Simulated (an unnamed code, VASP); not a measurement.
# WS2 in two plane-wave programs

One calculation is typed for both programs; each brings its own data sets. How far apart do they land? The cell is taken from a series of runs on this material, whose earlier steps may have relaxed, scaled, displaced or heated it; both programs get it as it stands.

Main program and level: unnamed code; plane waves, with VASP 6.6.1 beside it; PBE.

### Step 1. The starting structure

The cell holds 3 atoms: 1 W and 2 S. Its edges and angles: a = 3.188 Å, b = 3.188 Å, c = 29.500 Å, α = 90.0°, β = 90.0°, γ = 120.0°. Vacuum lies along c.

### Step 2. The unnamed code: G0W0 gap, PBE

The unnamed code runs on its default PAW (the set named soft_2) files.

Quasiparticle shifts depend on high empty states and on the cores, so they are the hardest test of two PAW sets.

input.yaml

```yaml
crystal:
  lattice:
    - [3.1876840329, 0.0, 0.0]
    - [-1.5938420165, 2.7606153518, 0.0]
    - [0.0, 0.0, 29.5]
  atoms:
    - { symbol: W, position: [0.3333333333, 0.6666666667, 0.5] }
    - { symbol: S, position: [0.6666666667, 0.3333333333, 0.5532708694] }
    - { symbol: S, position: [0.6666666667, 0.3333333333, 0.4467291306] }
  periodic: [true, true, false]
kpoints:
  mp_grid: { grid: [12, 12, 1] }
hamiltonian:
  xc: pbe
scf:
  occupations: { method: fixed }
  convergence: { dr2_threshold: 1.0e-10 }
gw:
  n_empty_bands: 421
  ecut_chi: 80.0
  qp_bands: [v2, c2]
  qp_kpoints: band_edges
  screening: { model: contour_deformation }
```

The run is started by

```bash
$ dft run input.yaml --threads 3 --pin off --max-ram 64512MiB --backend cuda --devices 1 --max-vram 24GiB --events-out ev --progress --plain --runs-dir out
```

Numbers of over 12 decimals in the logs are rounded to 6 here.

What it wrote:

```text
GPUs: using 1 of 1 available (devices: 1).
Engine: dft, x86_64-unknown-linux-gnu
Pseudopotentials: kind: paw
Pseudopotential: W, paw, valence charge 14, recommended cutoff 420 eV (normal), W.paw
Pseudopotential: S, paw, valence charge 6, recommended cutoff 420 eV (normal), S.paw
Functional definition: PBE
  parameter kappa = 0.804
  parameter beta = 0.066725
  exchange = pbe_x(kappa = kappa, mu = beta*pi^2/3)
  correlation = pbe_c(beta = beta)
device memory: the entry about to start is reckoned to put 1.3 GiB on a device that reports 55.3 GiB free (of which the cap on the GPU budget leaves the run 24.0 GiB)
GPU FFT provider: cuFFT
GPU libraries: cuBLAS 13.8.2, cuFFT 12.4.0, cuSOLVER 12.3.4
Crystal: 3 atoms, lattice volume = 259.599 Å³
Basis set: ecut = 420 eV, 5127 PW (Γ)
Bands: 17, of which v1, the nominal top of the filled ones, is band 13 counted from 1 (12 counted from 0)
Symmetry: 12 space group operations
Space group: P-6m2 (ITA 187), of the structure as read, at distance tolerance 6.4e-5 Å
k-points: 19 of 144 (time reversal used)
Non-local potential: W, projectors of the file, l = 0: 3, l = 1: 2, l = 2: 2, l = 3: 1
Non-local potential: S, projectors of the file, l = 0: 2, l = 1: 2, l = 2: 2
PAW form: soft (Blöchl's): semilocal exchange-correlation on the pseudo side does not see the compensation charge
PAW one-centre angular grid: W, 590 points (default); XC on 64 Gauss nodes
PAW one-centre angular grid: S, 110 points (default); XC on 64 Gauss nodes
Initial density: superposition of atomic densities (neutral atoms: chi_scale 0, normalization atom), corrected by the library's trained network
Initial wavefunctions: pseudopotential atomic-orbital guess
GPU buffer pool allocated for 115200 grid points (all kernels)
GPU transforms: local potential and band sums: pruned to the plane-wave sphere, on 24×24×200
Functional: x = pbe(κ = 0.804, μ = 0.219515), c = pbe(β = 0.066725)
SCF iter   1: F=—  HF=-12191.429797 eV  |F-HF|=—  |Δ(HF+E_count)|=         —  Δρ=2.58e-3  dr2=2.08e-2  ethr=1.77e-3  ⟨swp⟩=7.4  Hψ=2213  notcnv=0  defer=32
preconditioner: auto → none  [insulator: Δε(μ)=1.802 eV  Ē_g=8.650 eV  n_scr=16 (ndim 8)  ℏωp=9.8 eV  f_vac=0.761  ε∞_Penn≈2.3]
SCF iter   2: F=—  HF=-12191.443531 eV  |F-HF|=—  |Δ(HF+E_count)|=   1.37e-2  Δρ=2.72e-3  dr2=6.19e-2  ethr=8.01e-5  ⟨swp⟩=5.1  Hψ=1078  notcnv=0  defer=38
SCF iter   3: F=—  HF=-12191.434900 eV  |F-HF|=—  |Δ(HF+E_count)|=   8.63e-3  Δρ=9.71e-4  dr2=1.45e-3  ethr=8.01e-5  ⟨swp⟩=4.2  Hψ=661  notcnv=0  defer=38
SCF iter   4: F=—  HF=-12191.436909 eV  |F-HF|=—  |Δ(HF+E_count)|=   2.01e-3  Δρ=2.31e-4  dr2=1.22e-4  ethr=5.59e-6  ⟨swp⟩=3.6  Hψ=786  notcnv=0  defer=38
SCF iter   5: F=—  HF=-12191.436955 eV  |F-HF|=—  |Δ(HF+E_count)|=   4.52e-5  Δρ=5.79e-5  dr2=3.86e-6  ethr=4.69e-7  ⟨swp⟩=3.6  Hψ=716  notcnv=0  defer=38
SCF iter   6: F=—  HF=-12191.436960 eV  |F-HF|=—  |Δ(HF+E_count)|=   5.48e-6  Δρ=1.16e-5  dr2=5.12e-7  ethr=1.48e-8  ⟨swp⟩=3.4  Hψ=752  notcnv=0  defer=38
SCF iter   7: F=—  HF=-12191.436960 eV  |F-HF|=—  |Δ(HF+E_count)|=   6.70e-8  Δρ=3.05e-6  dr2=2.43e-8  ethr=1.97e-9  ⟨swp⟩=3.3  Hψ=607  notcnv=0  defer=38
SCF iter   8: F=—  HF=-12191.436960 eV  |F-HF|=—  |Δ(HF+E_count)|=   3.48e-8  Δρ=5.76e-7  dr2=4.06e-10  ethr=9.36e-11  ⟨swp⟩=3.6  Hψ=779  notcnv=0  defer=38
SCF iter   9: F=-12191.436960 eV  HF=-12191.436960 eV  |F-HF|=2.55e-11  |Δ(HF+E_count)|=   2.08e-9  Δρ=8.14e-8  dr2=1.22e-11  ethr=1.00e-12  ⟨swp⟩=12.3  Hψ=2132  notcnv=0
SCF 1 converged in 9 iterations: F = -12191.436960 eV  dr2 = 1.22e-11
  greatest PAW one-centre occupation: 1.000 electrons in one spin orbital (limit 2), on the W atom at site 0 (counted from 0), in its partial waves of l = 0
device memory: the entry about to start is reckoned to put 1.4 GiB (of the 1.5 GiB reckoned in all, the device holds 0.1 GiB already) on a device that reports 59.0 GiB free (of which the cap on the GPU budget leaves the run 23.9 GiB)
NSCF: frozen V_eff on 19 k-points, pencils in batches of 32, up to order 68
the band table was solved once the SCF had ended and its energy, with any forces and stress, was formed, with the checks that follow a solve (2940 applications of the Hamiltonian). They found nothing against the state; the energy, forces and stress were not computed again (output.eigenvalues in the input reference)
device memory: the entry about to start is reckoned to put 7.0 GiB on a device that reports 56.4 GiB free (of which the cap on the GPU budget leaves the run 24.0 GiB)
NSCF: frozen V_eff on 19 k-points
G₀W₀ screening: q 1/19
[... further progress lines ...]
SCF converged after 9 iterations
Free energy (F): -12191.436960 eV
Harris-Foulkes:  -12191.436960 eV  (|F-HF|=2.55e-11)
Internal energy: -12191.436960 eV  (E = F + TS)
E sigma→0 (E₀):  -12191.436960 eV
Fermi energy:    -5.719137 eV
--- Per-component energies (eV) ---
  E_band       = -622.354931
  E_kinetic    = 664.959829
  E_local      = -42867.048215  (includes V_loc(G=0)·N_el)
  E_nonlocal   = 57.241788
  E_hartree    = 21035.899237
  E_xc         = -461.615437
  E_vxc        = -414.288086  (∫ρ·V_xc dr)
  E_paw        = -9763.054684  (= ΣΔE_a)
  E_vpaw       = -135.018601  (= ΣTr[D̂ρ^β])
  E_aug_tail   = -0.000060  (compensation charges beyond the density's cutoff)
  E_ewald      = 19142.180582
  E_smearing   = -0.000000  (= −TS)
  E_closure    = 0.000000  (closes the sum)
  Σ components = -12191.436960   (vs F -12191.436960, Δ=0.00e0)
--- Band table (eV; the first three rows and the last of 19) ---
  k-point 0: bands = [... 9 lower, -7.8159, -7.3329, -7.3329, -5.7572, -2.8463, -2.8463, -2.6983, -2.6983]
  k-point 1: bands = [... 9 lower, -8.2176, -7.5110, -7.1298, -5.8156, -2.9732, -2.9453, -2.7990, -2.6349]
  k-point 2: bands = [... 9 lower, -8.1396, -7.9266, -7.1166, -6.0787, -3.3637, -3.0173, -2.9307, -2.1491]
  k-point 18: bands = [... 9 lower, -9.5905, -8.9433, -8.0798, -5.7191, -3.9097, -2.3813, -1.7101, -0.2327]
--- G₀W₀: contour deformation, 7 samples at zero and on the imaginary axis and 3 off it, 144 q-points, 421 empty bands' worth ---
  eigenvalues of the whole cell's RPA ε∞ on this k-mesh (on a slab, of 1 + 4πα/V) = 1.1669, 3.6166, 3.6166; static W/v taken at q = 0 is 0.504589
  gw.qp_kpoints: band_edges: 15 of 19 stored k-points solved, in 1 pass; an edge of the gap read off the rows below is read off those points alone
    valence top: of the k-points left out ik 16 came nearest to being solved in a further pass, in band 13 (counted from 1, as in the quasiparticle table): it holds the edge there only if its correction is more favourable than any solved in that band by at least 0.592 eV; those differ by 0.181 eV
    conduction bottom: of the k-points left out ik 16 came nearest to being solved in a further pass, in band 14 (counted from 1, as in the quasiparticle table): it holds the edge there only if its correction is more favourable than any solved in that band by at least 0.578 eV; those differ by 0.138 eV
    ik  band        ε_KS         Σx   Σc(E_QP)       V_xc       Z   E_QP_lin       E_QP  E_QP is
     0    12     -7.3329   -20.1584     1.6398   -18.2261  0.7333    -7.6274    -7.6254  root
     0    13     -5.7572   -18.1975     0.7603   -17.1386  0.7375    -6.0576    -6.0558  root
     0    14     -2.8463   -13.6798    -3.9439   -18.3099  0.7375    -2.1475    -2.1601  root
     0    15     -2.8463   -13.6798    -3.9439   -18.3099  0.7375    -2.1475    -2.1601  root
     1    12     -7.1298   -18.9157     1.9605   -16.5361  0.7345    -7.5533    -7.5489  root
     1    13     -5.8156   -18.4269     0.7991   -17.3376  0.7366    -6.1075    -6.1058  root
     1    14     -2.9732   -13.4075    -3.7185   -17.7253  0.7299    -2.3636    -2.3739  root
     1    15     -2.9453   -13.6247    -3.9635   -18.2679  0.7413    -2.2535    -2.2656  root
     2    12     -7.1166   -18.2631     2.2115   -15.5613  0.7326    -7.6134    -7.6069  root
     2    13     -6.0787   -18.8596     0.9421   -17.6394  0.7336    -6.3584    -6.3567  root
     2    14     -3.3637   -12.8311    -3.6046   -16.9905  0.7393    -2.8011    -2.8089  root
     2    15     -3.0173   -14.1713    -3.7516   -18.5443  0.7276    -2.3848    -2.3959  root
     3    12     -7.3620   -18.2565     2.3935   -15.3514  0.7258    -7.8813    -7.8736  root
     3    13     -6.5669   -18.8865     1.1541   -17.4447  0.7288    -6.8566    -6.8546  root
     3    14     -3.4093   -12.9965    -3.6737   -17.2182  0.7394    -2.8536    -2.8614  root
     3    15     -3.1839   -14.6123    -3.8134   -19.0496  0.7300    -2.5494    -2.5601  root
     4    12     -7.3274   -19.4996     2.0815   -17.0451  0.7286    -7.7042    -7.7003  root
     4    13     -6.9042   -18.5205     1.3237   -16.8734  0.7268    -7.2305    -7.2276  root
     4    14     -3.1699   -15.3636    -4.0280   -20.0310  0.7286    -2.5191    -2.5306  root
     4    15     -3.1358   -13.6897    -3.9376   -18.2031  0.7325    -2.5506    -2.5601  root
     5    12     -7.0714   -19.1282     2.0606   -16.6772  0.7327    -7.4656    -7.4617  root
     5    13     -6.7973   -18.1146     1.3836   -16.3537  0.7331    -7.1784    -7.1746  root
     5    14     -2.9979   -16.2314    -4.3025   -21.1921  0.7240    -2.3266    -2.3397  root
     5    15     -2.7220   -14.6580    -4.3046   -19.5641  0.7210    -2.1080    -2.1205  root
[...]
17    12     -7.9230   -19.4973     2.6777   -16.3505  0.7092    -8.3994    -8.3920  root
    17    13     -5.9712   -18.7444     0.5962   -17.9059  0.7391    -6.2146    -6.2135  root
    17    14     -3.5630   -15.9199    -3.6144   -20.1239  0.7357    -2.9651    -2.9734  root
    17    15     -2.2752   -12.3909    -4.2925   -17.3479  0.7361    -1.5971    -1.6107  root
    18    12     -8.0798   -19.8196     2.7462   -16.6182  0.7036    -8.5431    -8.5349  root
    18    13     -5.7191   -18.7800     0.3800   -18.1781  0.7414    -5.9419    -5.9411  root
    18    14     -3.9097   -15.8481    -3.4096   -19.8382  0.7416    -3.3224    -3.3293  root
    18    15     -2.3813   -12.1772    -4.2456   -17.0795  0.7383    -1.7117    -1.7246  root
```

Wall time 1.8 min (1 × NVIDIA H100 80GB HBM3 (shared by up to 3 runs) with 3 threads of AMD EPYC 7R13 (Zen 3), shared host).

(Part 1 of 2 ends here.)

[Lines on the potential files, build, host, timing and source positions are cut from VASP's logs without a mark.]

[Logs are printed without paths, hosts, clocks, repeated set-up lines and the standing remarks that a program may print on its own settings, such as how far it seeks lower states.]

[Hosts, paths, dates, database ids (printed as entryN), source tags and the programs' standing remarks are cut or masked in the printed files.]

[VASP runs that did not converge can be left out without a line of their own.]
